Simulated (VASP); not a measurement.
All values below come from PBE GGA, VASP's PBE PAW potentials (set 64) (plane waves; VASP).

The input files of a VASP run:

KPOINTS:
```
Automatic mesh
0
Gamma
13 13 13
0 0 0
```

POSCAR:
```
TiN
1.0
  0.0000000000   2.1624000000   2.1624000000
  2.1624000000   0.0000000000   2.1624000000
  2.1624000000   2.1624000000   0.0000000000
Ti N
1 1
Cartesian
  0.0000000000   0.0000000000   0.0000000000
  2.1624000000   2.1624000000   2.1624000000
```

**INCAR**
```
SYSTEM=TiN
PREC=Accurate; ENCUT=520; LREAL=.FALSE.
LASPH=.TRUE.
EDIFF=1E-6; NELM=100; ALGO=Normal
LMAXMIX=4
ISMEAR=1; SIGMA=0.1
GGA=PE
ISIF=2
LWAVE=.FALSE.; LCHARG=.FALSE.
```

POTCAR, in this order: Ti_sv N (PBE.64 set). Program: vasp_std.

Output of the run:

File OSZICAR:
```
       N       E                     dE             d eps       ncg     rms          rms(c)
DAV:   1     0.143840552488E+03    0.14384E+03   -0.89450E+03  2016   0.166E+03
DAV:   2    -0.114113754191E+02   -0.15525E+03   -0.14909E+03  2116   0.417E+02
DAV:   3    -0.242431832364E+02   -0.12832E+02   -0.12577E+02  2456   0.118E+02
DAV:   4    -0.248234191206E+02   -0.58024E+00   -0.57851E+00  2772   0.244E+01
DAV:   5    -0.248453709054E+02   -0.21952E-01   -0.21948E-01  2664   0.392E+00    0.172E+01
DAV:   6    -0.200081052117E+02    0.48373E+01   -0.33639E+01  2500   0.698E+01    0.675E+00
DAV:   7    -0.196422276081E+02    0.36588E+00   -0.40439E+00  2520   0.246E+01    0.436E+00
DAV:   8    -0.197132743086E+02   -0.71047E-01   -0.13117E+00  2304   0.160E+01    0.339E+00
DAV:   9    -0.196013452446E+02    0.11193E+00   -0.30875E-01  2264   0.796E+00    0.111E+00
DAV:  10    -0.195957101423E+02    0.56351E-02   -0.77799E-02  2256   0.397E+00    0.454E-01
DAV:  11    -0.195946132666E+02    0.10969E-02   -0.71719E-03  2412   0.991E-01    0.146E-01
DAV:  12    -0.195945340470E+02    0.79220E-04   -0.14820E-03  2664   0.585E-01    0.590E-02
DAV:  13    -0.195944949828E+02    0.39064E-04   -0.36223E-04  2628   0.264E-01    0.205E-02
DAV:  14    -0.195944920321E+02    0.29507E-05   -0.16647E-05  2396   0.562E-02    0.467E-03
DAV:  15    -0.195944916380E+02    0.39408E-06   -0.17935E-06  1972   0.161E-02
   1 F= -.19594492E+02 E0= -.19594288E+02  d E =-.610004E-03
```

OUTCAR:
```
------------------------ aborting loop because EDIFF is reached ----------------------------------------
  FORCE on cell =-STRESS in cart. coord.  units (eV):
  Direction    XX          YY          ZZ          XY          YZ          ZX
  --------------------------------------------------------------------------------------
  Total       -1.6544970     -1.6544970     -1.6544970      0.0000000      0.0000000      0.0000000
  in kB     -131.0806130   -131.0806130   -131.0806130      0.0000000      0.0000000      0.0000000
  external PRESSURE =    -131.0806130 kB  Pullay stress =       0.0000000 kB
  volume of cell :       20.22
      direct lattice vectors                 reciprocal lattice vectors
     0.000000000  2.162400000  2.162400000    -0.231224565  0.231224565  0.231224565
     2.162400000  0.000000000  2.162400000     0.231224565 -0.231224565  0.231224565
     2.162400000  2.162400000  0.000000000     0.231224565  0.231224565 -0.231224565
 POSITION                                       TOTAL-FORCE (eV/Angst)
 -----------------------------------------------------------------------------------
      0.00000      0.00000      0.00000         0.000000      0.000000     -0.000000
      2.16240      2.16240      2.16240        -0.000000     -0.000000      0.000000
 -----------------------------------------------------------------------------------
    total drift:                                0.000000     -0.000000     -0.000000
  FREE ENERGIE OF THE ION-ELECTRON SYSTEM (eV)
  ---------------------------------------------------
  free  energy   TOTEN  =       -19.5944916380 eV

  energy  without entropy=      -19.5938816340  energy(sigma->0) =      -19.59428830
```
(Selected blocks of OUTCAR.)

The compound is TiN in the rock salt structure. The cell was not relaxed at this level. The electron count is odd and the run is not spin-polarised, which forces a metal.
